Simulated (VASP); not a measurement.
# YbF2 (P-3m1) in VASP: single point with PBE

Aim: the single point of YbF2 with PBE.

Program: VASP 6.6.1. These are calculated values, not measurements. Logs are shortened: lines on timing, memory, paths and dates and some standing lists are left out, and cuts for length are marked.

## (1) The cell of the first run

The structure is trigonal, space group P-3m1 (No. 164). Conventional cell: a = 3.718 Å, b = 3.718 Å, c = 4.973 Å, α = 90.00°, β = 90.00°, γ = 120.00°. Within 3.1 Å of Yb (site symmetry -3m) lie 6 F at 2.35 Å. Within 3.1 Å of F (site symmetry 3m) lie 3 Yb at 2.35 Å and 3 F at 2.88 Å.

## (2) Single point, PBE, non-collinear spin, zero start, spin-orbit coupling

Contents of INCAR:

```
SYSTEM = YbF2
PREC = Accurate ; ENCUT = 600
EDIFF = 1E-6 ; ISMEAR = 0
SIGMA = 0.05 ; LREAL = .False.
LASPH = .True. ; NELM = 200
ALGO = Normal ; ISIF = 2
LWAVE = .False. ; LCHARG = .False.
MAGMOM = 0 0 0 0 0 0 0 0 0 ; LORBIT = 11
LSORBIT = .True. ; GGA_COMPAT = .False.
LORBMOM = .True. ; LMAXMIX = 6
GGA = PE ; NBANDS = 51
KPAR = 4
```

Contents of KPOINTS:

```
Automatic mesh
0
Gamma
  10 10 8
  0 0 0
```

Contents of POSCAR:

```
YbF2
1.0
    3.7180576800      0.0000000000      0.0000000000
   -1.8590288400      3.2199324036      0.0000000000
    0.0000000000      0.0000000000      4.9734731824
Yb F
1 2
Direct
    0.0000000000      0.0000000000      0.0000000000
    0.3333333333      0.6666666667      0.1932232822
    0.6666666667      0.3333333333      0.8067767178
```

Potentials or basis: VASP PAW PBE potentials, release 64 (Yb, F).

The run is started by

```sh
$ cat potpaw_PBE.64/Yb/POTCAR potpaw_PBE.64/F/POTCAR > POTCAR
$ mpirun -np 4 vasp_ncl > vasp.out
```

OUTCAR:

```text
SYSTEM = YbF2
   PREC = Accurate
   ENCUT = 600
   EDIFF = 1E-6
   ISMEAR = 0
   LREAL = .False.
   LASPH = .True.
   NELM = 200
   ISIF = 2
   LORBIT = 11
   LSORBIT = .True.
   GGA = PE

 ion  position               nearest neighbor table
   1  0.000  0.000  0.000-   2 2.35   3 2.35   2 2.35   3 2.35   3 2.35   2 2.35
   2  0.333  0.667  0.193-   1 2.35   1 2.35   1 2.35
   3  0.667  0.333  0.807-   1 2.35   1 2.35   1 2.35

  LATTYP: Found a hexagonal cell.
 ALAT       =     3.7180576800
 C/A-ratio  =     1.3376535843

  Lattice vectors:

 A1 = (   3.7180576800,   0.0000000000,   0.0000000000)
 A2 = (  -1.8590288400,   3.2199324036,   0.0000000000)
 A3 = (   0.0000000000,   0.0000000000,   4.9734731824)

Analysis of symmetry for initial positions (statically):
=====================================================================
 Subroutine PRICEL returns:
 Original cell was already a primitive cell.

 Routine SETGRP: Setting up the symmetry group for a
 hexagonal supercell.

 Subroutine GETGRP returns: Found 12 space group operations
 (whereof 12 operations were pure point group operations)
 out of a pool of 24 trial point group operations.

The static configuration has the point symmetry D_3d.

Analysis of symmetry for dynamics (positions and initial velocities):
=====================================================================
 Subroutine PRICEL returns:
 Original cell was already a primitive cell.

 Routine SETGRP: Setting up the symmetry group for a
 hexagonal supercell.

 Subroutine GETGRP returns: Found 12 space group operations
 (whereof 12 operations were pure point group operations)
 out of a pool of 24 trial point group operations.

The dynamic configuration has the point symmetry D_3d.

Analysis of structural, dynamic, and magnetic symmetry:
=====================================================================
 Subroutine PRICEL returns:
 Original cell was already a primitive cell.

 Routine SETGRP: Setting up the symmetry group for a
 hexagonal supercell.

 Subroutine GETGRP returns: Found 12 space group operations
 (whereof 12 operations were pure point group operations)
 out of a pool of 24 trial point group operations.

The overall configuration has the point symmetry D_3d.

 Subroutine INISYM returns: Found 12 space group operations
 (whereof 12 operations are pure point group operations),
 and found     1 'primitive' translations

----------------------------------------------------------------------------------------

                                     Primitive cell

  volume of cell :      59.5419

  direct lattice vectors                    reciprocal lattice vectors
     3.718057680  0.000000000  0.000000000     0.268957635  0.155282763  0.000000000
    -1.859028840  3.219932404  0.000000000     0.000000000  0.310565526  0.000000000
     0.000000000  0.000000000  4.973473182     0.000000000  0.000000000  0.201066732

  length of vectors
     3.718057680  3.718057680  4.973473182     0.310565526  0.310565526  0.201066732

  position of ions in fractional coordinates (direct lattice)
     0.000000000  0.000000000  0.000000000
     0.333333333  0.666666667  0.193223282
     0.666666667  0.333333333  0.806776718

  ion indices of the primitive-cell ions
   primitive index   ion index
                 1           1
                 2           2
                 3           3

----------------------------------------------------------------------------------------

 KPOINTS: Automatic mesh

Automatic generation of k-mesh.
[... 109 lines left out ...]

 number of electron      38.0000027 magnetization      -0.0000000     -0.0000000     -0.0000000

 Free energy of the ion-electron system (eV)
  ---------------------------------------------------
  ext. energy  EPLUGINS =         0.00000000
  ---------------------------------------------------
  free energy    TOTEN  =       -18.61506955 eV

  energy without entropy =      -18.60471673  energy(sigma->0) =      -18.60989314

 E-fermi :   2.5582     XC(G=0):  -8.5172

 val. band max:        2.5319247481   @ k =   0.0000   0.0000   0.0000
 cond. band min:       2.5795591396   @ k =   0.0000   0.2000   0.1250
 fundamental gap:      0.0476343915
 Fermi energy:         2.5582077509

 k-point     1 :       0.0000    0.0000    0.0000
  band No.  band energies     occupation
      1     -49.8932      1.00000
      2     -49.8932      1.00000
      3     -26.2593      1.00000
      4     -26.2593      1.00000
      5     -23.5704      1.00000
      6     -23.5704      1.00000
[... 1261 lines left out ...]
     49       9.3332      0.00000
     50       9.3332      0.00000

 [... further k-points ...]

 [bands above 50 left out]

------------------------ aborting loop because EDIFF is reached ----------------------------------------

  FORCE on cell =-STRESS in cart. coord.  units (eV):
  Direction    XX          YY          ZZ          XY          YZ          ZX
  --------------------------------------------------------------------------------------
  -------------------------------------------------------------------------------------
  Total       -0.0335655     -0.0335655     -0.2417582      0.0000000      0.0000000      0.0000000
  in kB       -0.9031927     -0.9031927     -6.5053278      0.0000000      0.0000000      0.0000000
  external PRESSURE =      -2.7705711 kB  Pullay stress =       0.0000000 kB

 VOLUME and BASIS-vectors are now :
 -----------------------------------------------------------------------------
  energy-cutoff  :      600.00
  volume of cell :       59.54
      direct lattice vectors                 reciprocal lattice vectors
     3.718057680  0.000000000  0.000000000     0.268957635  0.155282763  0.000000000
    -1.859028840  3.219932404  0.000000000     0.000000000  0.310565526  0.000000000
     0.000000000  0.000000000  4.973473182     0.000000000  0.000000000  0.201066732

 POSITION                                       TOTAL-FORCE (eV/Angst)
 -----------------------------------------------------------------------------------
      0.00000      0.00000      0.00000         0.000000      0.000000      0.000000
     -0.00000      2.14662      0.96099         0.000000      0.000000     -0.086111
      1.85903      1.07331      4.01248        -0.000000      0.000000      0.086111
 -----------------------------------------------------------------------------------
    total drift:                                0.000000     -0.000000      0.000000

  FREE ENERGIE OF THE ION-ELECTRON SYSTEM (eV)
  ---------------------------------------------------
  free  energy   TOTEN  =       -18.6150695457 eV

  energy  without entropy=      -18.6047167284  energy(sigma->0) =      -18.60989314

 orbital moment (x)

 # of ion     p       d       f       tot
 ------------------------------------------------
  1        -0.000   0.000   0.000   0.000
  2        -0.000   0.000   0.000  -0.000
  3        -0.000   0.000   0.000  -0.000
 ------------------------------------------------
           -0.000   0.000   0.000   0.000

 orbital moment (y)

 # of ion     p       d       f       tot
 ------------------------------------------------
  1        -0.000   0.000   0.000   0.000
  2         0.000   0.000   0.000   0.000
  3        -0.000   0.000   0.000  -0.000
 ------------------------------------------------
           -0.000   0.000   0.000   0.000

 orbital moment (z)

 # of ion     p       d       f       tot
 ------------------------------------------------
  1         0.000   0.000   0.000   0.000
  2         0.000   0.000   0.000   0.000
  3         0.000   0.000   0.000   0.000
 ------------------------------------------------
            0.000   0.000   0.000   0.000

 Spin-Orbit-Coupling matrix elements

 Ion:    1  E_soc:     -1.6930331
 l=   1
     0.0000000    -0.2507750    -0.2492766
    -0.2507750     0.0000000    -0.2507750
    -0.2492766    -0.2507750     0.0000000
 l=   2
     0.0000000    -0.0001264     0.0000000    -0.0001264    -0.0005120
    -0.0001264     0.0000000    -0.0003034    -0.0000972    -0.0001264
     0.0000000    -0.0003034     0.0000000    -0.0003034     0.0000000
    -0.0001264    -0.0000972    -0.0003034     0.0000000    -0.0001264
    -0.0005120    -0.0001264     0.0000000    -0.0001264     0.0000000
 l=   3
     0.0000000    -0.0066894     0.0000000     0.0000000     0.0000000    -0.0066894    -0.0233789
    -0.0066894     0.0000000    -0.0037935     0.0000000    -0.0037935    -0.0143582    -0.0020939
     0.0000000    -0.0037935     0.0000000    -0.0112581    -0.0009744    -0.0037935     0.0000000
     0.0000000     0.0000000    -0.0112581     0.0000000    -0.0112581     0.0000000     0.0000000
[... 29 lines left out ...]
 l=   2
     0.0000000     0.0000000     0.0000000     0.0000000     0.0000000
     0.0000000     0.0000000     0.0000000     0.0000000     0.0000000
     0.0000000     0.0000000     0.0000000     0.0000000     0.0000000
     0.0000000     0.0000000     0.0000000     0.0000000     0.0000000
     0.0000000     0.0000000     0.0000000     0.0000000     0.0000000
 l=   3
     0.0000000     0.0000000     0.0000000     0.0000000     0.0000000     0.0000000     0.0000000
     0.0000000     0.0000000     0.0000000     0.0000000     0.0000000     0.0000000     0.0000000
     0.0000000     0.0000000     0.0000000     0.0000000     0.0000000     0.0000000     0.0000000
     0.0000000     0.0000000     0.0000000     0.0000000     0.0000000     0.0000000     0.0000000
     0.0000000     0.0000000     0.0000000     0.0000000     0.0000000     0.0000000     0.0000000
     0.0000000     0.0000000     0.0000000     0.0000000     0.0000000     0.0000000     0.0000000
     0.0000000     0.0000000     0.0000000     0.0000000     0.0000000     0.0000000     0.0000000

 total charge

# of ion       s       p       d       f       tot
--------------------------------------------------
    1        2.091   6.166   0.262  13.739  22.258
    2        1.733   4.360   0.000   0.000   6.093
    3        1.733   4.360   0.000   0.000   6.093
--------------------------------------------------
tot          5.556  14.887   0.262  13.739  34.444

 magnetization (x)

# of ion       s       p       d       f       tot
--------------------------------------------------
    1       -0.000   0.000  -0.000   0.000  -0.000
    2        0.000   0.000   0.000   0.000   0.000
    3        0.000   0.000   0.000   0.000   0.000
--------------------------------------------------
tot         -0.000   0.000  -0.000   0.000  -0.000

 magnetization (y)

# of ion       s       p       d       f       tot
--------------------------------------------------
    1        0.000  -0.000   0.000   0.000  -0.000
    2        0.000   0.000   0.000   0.000   0.000
    3        0.000   0.000   0.000   0.000   0.000
--------------------------------------------------
tot          0.000   0.000   0.000   0.000   0.000

 magnetization (z)

# of ion       s       p       d       f       tot
--------------------------------------------------
    1        0.000   0.000  -0.000   0.000   0.000
    2        0.000   0.000   0.000   0.000   0.000
    3        0.000   0.000   0.000   0.000   0.000
--------------------------------------------------
tot          0.000   0.000  -0.000   0.000   0.000
```

Wall time 20 min (4 MPI ranks of Intel Xeon Platinum 8375C at 2.90GHz (Ice Lake), shared host); peak memory 0.74 GiB.

Results:

* Free energy: -18.6151 eV
* Pressure: -0.3 GPa
* Largest force: 0.086 eV/Å
* Net moment: 0.00 μB per cell
* Valence electrons inside the program's atomic spheres: Yb 22.26; F 6.09

Forces in eV/Å, atoms in the order of the input:
```
Yb   0.000  0.000  0.000
F    0.000  0.000 -0.086
F    0.000  0.000  0.086
```

Moments on the atoms (μB; x, y, z):
```
Yb  0.00 0.00 0.00
F   0.00 0.00 0.00
F   0.00 0.00 0.00
```

The state reached can hang on the start; a lower one may exist.
